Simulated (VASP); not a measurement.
# FeP (Fm-3m) in VASP: single point with PBE

Aim: the single point of FeP with PBE.

All numbers are computed with VASP 6.6.1; they aren't measurements. Logs are shortened: lines on timing, memory, paths and dates and some standing lists are left out, and cuts for length are marked.

### 1 The crystal as given

The structure is cubic, space group Fm-3m (No. 225). Conventional cell: a = 4.691 Å, b = 4.691 Å, c = 4.691 Å, α = 90.00°, β = 90.00°, γ = 90.00°. Fe (site symmetry m-3m) has 6 P at 2.35 Å as nearest neighbours. Around P (site symmetry m-3m) lie 6 Fe at 2.35 Å.

Measurements of this composition are mostly on another form, of space group No. 62.

### 2 Single point, PBE, collinear spin, typed start

Contents of INCAR:

```
PREC     = Accurate       # precision mode
ENCUT    = 520            # plane-wave cutoff, eV
EDIFF    = 1E-6           # SCF threshold, eV
ISMEAR   = -1             # smearing method
SIGMA    = 0.05           # smearing width, eV
LREAL    = F              # projectors in reciprocal space
LASPH    = T              # aspherical terms in the spheres
NELM     = 150            # most SCF steps
ALGO     = Normal         # electronic algorithm
ISIF     = 2              # what is computed and relaxed
LWAVE    = F              # write WAVECAR
LCHARG   = F              # write CHGCAR
ISPIN    = 2              # spin polarisation
MAGMOM   = 3 0            # initial moments
LORBIT   = 11             # projections on sites
LMAXMIX  = 4              # l up to which the mixer works
GGA      = PE             # functional
NBANDS   = 18             # bands
```

Contents of KPOINTS:

```
regular mesh
0
Gamma
  13 13 13
```

Contents of POSCAR:

```
FeP
1.0
    0.0000000000      2.3456686191      2.3456686191
    2.3456686191      0.0000000000      2.3456686191
    2.3456686191      2.3456686191      0.0000000000
Fe P
1 1
Direct
    0.0000000000      0.0000000000      0.0000000000
    0.5000000000      0.5000000000      0.5000000000
```

Potentials or basis: VASP PAW PBE potentials, release 64 (Fe, P).

Command:

```bash
$ cat potpaw_PBE.64/Fe/POTCAR potpaw_PBE.64/P/POTCAR > POTCAR
$ mpirun -np 1 vasp_std > vasp.out
```

OUTCAR:

```text
PREC = Accurate
   ENCUT = 520
   EDIFF = 1E-6
   ISMEAR = -1
   LREAL = F
   LASPH = T
   NELM = 150
   ISIF = 2
   ISPIN = 2
   LORBIT = 11
   GGA = PE

 ion  position               nearest neighbor table
   1  0.000  0.000  0.000-   2 2.35   2 2.35   2 2.35   2 2.35   2 2.35   2 2.35
   2  0.500  0.500  0.500-   1 2.35   1 2.35   1 2.35   1 2.35   1 2.35   1 2.35

  LATTYP: Found a face centered cubic cell.
 ALAT       =     4.6913372382

  Lattice vectors:

 A1 = (   0.0000000000,   2.3456686191,   2.3456686191)
 A2 = (   2.3456686191,   0.0000000000,   2.3456686191)
 A3 = (   2.3456686191,   2.3456686191,   0.0000000000)

Analysis of symmetry for initial positions (statically):
=====================================================================
 Subroutine PRICEL returns:
 Original cell was already a primitive cell.

 Routine SETGRP: Setting up the symmetry group for a
 face centered cubic supercell.

 Subroutine GETGRP returns: Found 48 space group operations
 (whereof 48 operations were pure point group operations)
 out of a pool of 48 trial point group operations.

The static configuration has the point symmetry O_h .

Analysis of symmetry for dynamics (positions and initial velocities):
=====================================================================
 Subroutine PRICEL returns:
 Original cell was already a primitive cell.

 Routine SETGRP: Setting up the symmetry group for a
 face centered cubic supercell.

 Subroutine GETGRP returns: Found 48 space group operations
 (whereof 48 operations were pure point group operations)
 out of a pool of 48 trial point group operations.

The dynamic configuration has the point symmetry O_h .

Analysis of structural, dynamic, and magnetic symmetry:
=====================================================================
 Subroutine PRICEL returns:
 Original cell was already a primitive cell.

 Routine SETGRP: Setting up the symmetry group for a
 face centered cubic supercell.

 Subroutine GETGRP returns: Found 48 space group operations
 (whereof 48 operations were pure point group operations)
 out of a pool of 48 trial point group operations.

The overall configuration has the point symmetry O_h .

 Subroutine INISYM returns: Found 48 space group operations
 (whereof 48 operations are pure point group operations),
 and found     1 'primitive' translations

----------------------------------------------------------------------------------------

                                     Primitive cell

  volume of cell :      25.8125

  direct lattice vectors                    reciprocal lattice vectors
     0.000000000  2.345668619  2.345668619    -0.213158839  0.213158839  0.213158839
     2.345668619  0.000000000  2.345668619     0.213158839 -0.213158839  0.213158839
     2.345668619  2.345668619  0.000000000     0.213158839  0.213158839 -0.213158839

  length of vectors
     3.317276374  3.317276374  3.317276374     0.369201940  0.369201940  0.369201940

  position of ions in fractional coordinates (direct lattice)
     0.000000000  0.000000000  0.000000000
     0.500000000  0.500000000  0.500000000

  ion indices of the primitive-cell ions
   primitive index   ion index
                 1           1
                 2           2

----------------------------------------------------------------------------------------

 KPOINTS: regular mesh

Automatic generation of k-mesh.
 Grid dimensions read from file:
 generate k-points for:   13   13   13

 Generating k-lattice:

  Cartesian coordinates                     Fractional coordinates (reciprocal lattice)
    -0.016396834  0.016396834  0.016396834     0.076923077  0.000000000  0.000000000
     0.016396834 -0.016396834  0.016396834     0.000000000  0.076923077  0.000000000
     0.016396834  0.016396834 -0.016396834     0.000000000  0.000000000  0.076923077

  Length of vectors
     0.028400149  0.028400149  0.028400149

  Shift w.r.t. Gamma in fractional coordinates (k-lattice)
     0.000000000  0.000000000  0.000000000

 Subroutine IBZKPT returns following result:
 ===========================================

 Found     84 irreducible k-points:

 Following reciprocal coordinates:
            Coordinates               Weight
  0.000000  0.000000  0.000000      1.000000
  0.076923  0.000000  0.000000      8.000000
  0.153846  0.000000  0.000000      8.000000
  0.230769  0.000000  0.000000      8.000000
  0.307692  0.000000  0.000000      8.000000
  0.384615  0.000000  0.000000      8.000000
[... 16 lines left out ...]
  0.384615  0.153846  0.000000     24.000000
  0.461538  0.153846  0.000000     24.000000
 [... further k-points ...]
   k-points           NKPTS =     84   k-points in BZ     NKDIM =     84   number of bands    NBANDS=     18
   number of dos      NEDOS =    301   number of ions     NIONS =      2
   total plane-waves  NPLWV =  21952
   dimension x,y,z NGX =    28 NGY =   28 NGZ =   28
   dimension x,y,z NGXF=    56 NGYF=   56 NGZF=   56
   ions per type =               1   1
   NGX,Y,Z   is equivalent  to a cutoff of  14.03, 14.03, 14.03 a.u.
   NGXF,Y,Z  is equivalent  to a cutoff of  28.06, 28.06, 28.06 a.u.
 SYSTEM =  unknown system
   PREC   = accura    normal or accurate (medium, high low for compatibility)
   ISTART =      0    job   : 0-new  1-cont  2-samecut
   ICHARG =      2    charge: 1-file 2-atom 10-const
   ISPIN  =      2    spin polarized calculation?
   LNONCOLLINEAR =      F non collinear calculations
   LSORBIT =      F    spin-orbit coupling
   LASPH  =      T    aspherical Exc in radial PAW
   ENCUT  =  520.0 eV  38.22 Ry    6.18 a.u.   6.17  6.17  6.17*2*pi/ulx,y,z
   NELM   =    150;   NELMIN=  2; NELMDL= -5     # of ELM steps
   EDIFF  = 0.1E-05   stopping-criterion for ELM
   LREAL  =      F    real-space projection
   EDIFFG = 0.1E-04   stopping-criterion for IOM
   NSW    =      0    number of steps for IOM
   IBRION =     -1    ionic relax: 0-MD 1-quasi-New 2-CG
   NFREE  =      0    steps in history (QN), initial steepest desc. (CG)
   ISIF   =      2    stress and relaxation
   ISYM   =      2    0-nonsym 1-usesym 2-fastsym
   POTIM  = 0.5000    time-step for ionic-motion
   TEBEG  =    0.0;   TEEND  =   0.0 temperature during run
   PSTRESS=    0.0 pullay stress
   NELECT =      13.0000    total number of electrons
   NUPDOWN=      -1.0000    fix difference up-down
   EMIN   =  10.00;   EMAX   =-10.00  energy-range for DOS
   EFERMI =   0.00;   METHOD = LEGACY
   ISMEAR =    -1;   SIGMA  =   0.05  broadening in eV -4-tet -1-fermi 0-gaus
   EFERMI_NEDOS =   21; number of points for ismear=-14 and -15
   IALGO  =     38    algorithm
   IMIX   =      4    mixing-type and parameters
     AMIX     =   0.40;   BMIX     =  1.00
     AMIX_MAG =   1.60;   BMIX_MAG =  1.00
  volume/ion in A,a.u.               =      12.91        87.10
  Fermi-wavevector in a.u.,A,eV,Ry     =   1.302505  2.461377 23.082535  1.696518
  Thomas-Fermi vector in A             =   2.433568
   LORBIT       =     11    0 simple, 1 ext, 2 COOP (PROOUT), +10 PAW based schemes
   GGA     = PE    functional components
   LHFCALC =     F    Hartree Fock is set to
   AEXX    =    0.0000 exact exchange contribution
   IVDW    =     0    specifies the selected vdW correction
   LEPSILON=     F    determine dielectric tensor
   LRPA    =     F    only Hartree local field effects (RPA)
 spin polarized calculation
  energy-cutoff  :      520.00
  volume of cell :       25.81
 maximum number of plane-waves:       725
 NGX is ok and might be reduce to    28
   NGX = 13   NGY = 13   NGZ = 13

 number of electron      12.9999999 magnetization       1.7652355

 Free energy of the ion-electron system (eV)
  ---------------------------------------------------
  ext. energy  EPLUGINS =         0.00000000
  ---------------------------------------------------
  free energy    TOTEN  =       -13.61446893 eV

  energy without entropy =      -13.59047126  energy(sigma->0) =      -13.60247009

 E-fermi :   8.0598     XC(G=0): -12.0840

 val. band max:        8.0575210130   @ k =   0.4615   0.0769   0.0000
 cond. band min:       8.0638330567   @ k =  -0.4615   0.0769   0.0000
 fundamental gap:      0.0063120436
 Fermi energy:         8.0598232609

 spin component 1

 k-point     1 :       0.0000    0.0000    0.0000
  band No.  band energies     occupation
      1      -5.9858      1.00000
      2       5.2691      1.00000
      3       5.2691      1.00000
      4       5.2692      1.00000
      5       5.5313      1.00000
      6       5.5313      1.00000
[... 10 lines left out ...]
     17      24.1583      0.00000
     18      24.1583      0.00000

 k-point     2 :       0.0769    0.0000    0.0000
  band No.  band energies     occupation
      1      -5.8770      1.00000
      2       5.1499      1.00000
      3       5.2554      1.00000
      4       5.2554      1.00000
      5       5.4479      1.00000
      6       5.4479      1.00000
[... 10 lines left out ...]
     17      24.1955      0.00000
     18      25.4469      0.00000

 k-point     3 :       0.1538    0.0000    0.0000
  band No.  band energies     occupation
      1      -5.5546      1.00000
      2       4.7284      1.00000
      3       4.9804      1.00000
      4       4.9804      1.00000
      5       5.5123      1.00000
      6       5.5123      1.00000
[... 412 lines left out ...]
 k-point    23 :       0.3846    0.1538    0.0000
  band No.  band energies     occupation
      1      -3.8085      1.00000
      2       2.3708      1.00000
      3       3.8622      1.00000
      4       4.3989      1.00000
      5       5.7912      1.00000
      6       6.1709      1.00000
[... 10 lines left out ...]
     17      30.3623      0.00000
     18      30.6465      0.00000

 k-point    24 :       0.4615    0.1538    0.0000
  band No.  band energies     occupation
      1      -3.0997      1.00000
      2       1.4318      1.00000
      3       3.6281      1.00000
      4       4.1312      1.00000
      5       6.0293      1.00000
      6       6.2849      1.00000
[... 10 lines left out ...]
     17      28.9065      0.00000
     18      29.4533      0.00000

 [... further k-points ...]

 spin component 2

 k-point     1 :       0.0000    0.0000    0.0000
  band No.  band energies     occupation
      1      -5.9264      1.00000
      2       6.7500      1.00000
      3       6.7500      1.00000
      4       6.8452      1.00000
      5       6.8452      1.00000
      6       6.8452      1.00000
[... 10 lines left out ...]
     17      24.7284      0.00000
     18      24.7284      0.00000

 k-point     2 :       0.0769    0.0000    0.0000
  band No.  band energies     occupation
      1      -5.8183      1.00000
      2       6.5231      1.00000
      3       6.5231      1.00000
      4       6.5879      1.00000
      5       6.8899      1.00000
      6       6.8899      1.00000
[... 10 lines left out ...]
     17      24.7640      0.00000
     18      25.9533      0.00000

 k-point     3 :       0.1538    0.0000    0.0000
  band No.  band energies     occupation
      1      -5.4982      1.00000
      2       5.7658      1.00000
      3       6.0231      1.00000
      4       6.0231      1.00000
      5       7.0563      1.00000
      6       7.0563      1.00000
[... 412 lines left out ...]
 k-point    23 :       0.3846    0.1538    0.0000
  band No.  band energies     occupation
      1      -3.7639      1.00000
      2       2.7130      1.00000
      3       4.5538      1.00000
      4       5.2039      1.00000
      5       7.3409      1.00000
      6       7.8417      0.98740
[... 10 lines left out ...]
     17      30.4609      0.00000
     18      30.8528      0.00000

 k-point    24 :       0.4615    0.1538    0.0000
  band No.  band energies     occupation
      1      -3.0652      1.00000
      2       1.6915      1.00000
      3       4.2604      1.00000
      4       4.8889      1.00000
      5       7.6601      0.99966
      6       8.0668      0.46538
[... 10 lines left out ...]
     17      29.1518      0.00000
     18      29.7160      0.00000

 [... further k-points ...]
[... 5 lines left out ...]
  --------------------------------------------------------------------------------------
  -------------------------------------------------------------------------------------
  Total       -0.0036311     -0.0036311     -0.0036311      0.0000000      0.0000000      0.0000000
  in kB       -0.2253816     -0.2253816     -0.2253816      0.0000000      0.0000000      0.0000000
  external PRESSURE =      -0.2253816 kB  Pullay stress =       0.0000000 kB

 VOLUME and BASIS-vectors are now :
 -----------------------------------------------------------------------------
  energy-cutoff  :      520.00
  volume of cell :       25.81
      direct lattice vectors                 reciprocal lattice vectors
     0.000000000  2.345668619  2.345668619    -0.213158839  0.213158839  0.213158839
     2.345668619  0.000000000  2.345668619     0.213158839 -0.213158839  0.213158839
     2.345668619  2.345668619  0.000000000     0.213158839  0.213158839 -0.213158839

 POSITION                                       TOTAL-FORCE (eV/Angst)
 -----------------------------------------------------------------------------------
      0.00000      0.00000      0.00000         0.000000      0.000000      0.000000
      2.34567      2.34567      2.34567        -0.000000     -0.000000     -0.000000
 -----------------------------------------------------------------------------------
    total drift:                               -0.000000      0.000000      0.000000

  FREE ENERGIE OF THE ION-ELECTRON SYSTEM (eV)
  ---------------------------------------------------
  free  energy   TOTEN  =       -13.6144689267 eV

  energy  without entropy=      -13.5904712558  energy(sigma->0) =      -13.60247009

 total charge

# of ion       s       p       d       tot
------------------------------------------
    1        0.424   0.482   6.418   7.324
    2        1.039   1.445   0.000   2.485
--------------------------------------------------
tot          1.463   1.927   6.418   9.809

 magnetization (x)

# of ion       s       p       d       tot
------------------------------------------
    1        0.063   0.021   1.688   1.772
    2        0.009  -0.022   0.000  -0.013
--------------------------------------------------
tot          0.072  -0.001   1.688   1.758
```

Wall time 1.8 min (1 thread of Intel Xeon Platinum 8259CL at 2.50GHz (Skylake/Cascade Lake), shared host); peak memory 0.21 GiB.

Results:

| Property | Result |
| --- | --- |
| Free energy | -13.6145 eV |
| Pressure | 0.0 GPa |
| Band gap on the k mesh | none (metal or under the smearing width) |
| Net moment | 1.77 μB per cell |
| Site moments | Fe +1.77; P -0.01 μB |
| Valence electrons inside the program's atomic spheres | Fe 7.32; P 2.48 |

Levels at points of the mesh, in eV from the Fermi level:
Spin up:
```
           k point  band 4  band 5  band 6  band 7  band 8  band 9  band 10  band 11
(0.00, 0.00, 0.00)   -2.79   -2.53   -2.53    1.25    1.25    1.25     8.97    10.17
```
Spin down:
| k point | band 4 | band 5 | band 6 | band 7 | band 8 | band 9 |
| --- | --- | --- | --- | --- | --- | --- |
| (0.00, 0.00, 0.00) | -1.21 | -1.21 | -1.21 | 1.27 | 1.27 | 1.27 |

Caveat: a cell with one magnetic atom can't hold antiferromagnetic order, which such compounds often take.
